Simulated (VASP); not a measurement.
Given:

```
CELL_PARAMETERS angstrom
     -2.49542     2.49542     2.49542
      2.49542    -2.49542     2.49542
      2.49542     2.49542    -2.49542
ATOMIC_POSITIONS crystal
  Ba 0.00000 0.00000 0.00000
```

Method: revTPSS meta-GGA, VASP's PBE PAW potentials (set 64) (plane waves; VASP). Run with 520 eV cut-off, 12×12×12 Γ-centred mesh, tetrahedra with Blöchl corrections, potentials Ba_sv.

Task: The job: Ba (bcc), 1 atom, revTPSS, static run, 520 eV, 12×12×12 Γ-centred mesh. Roughly how much core time does it take on a busy server core?

Result: About 2 core-minutes (one run on a shared machine, a rough figure). It had 72 irreducible k-points, 9 bands, up to 1721 plane waves and 33 electronic steps.

The compound is Ba in the bcc structure. It was relaxed first.
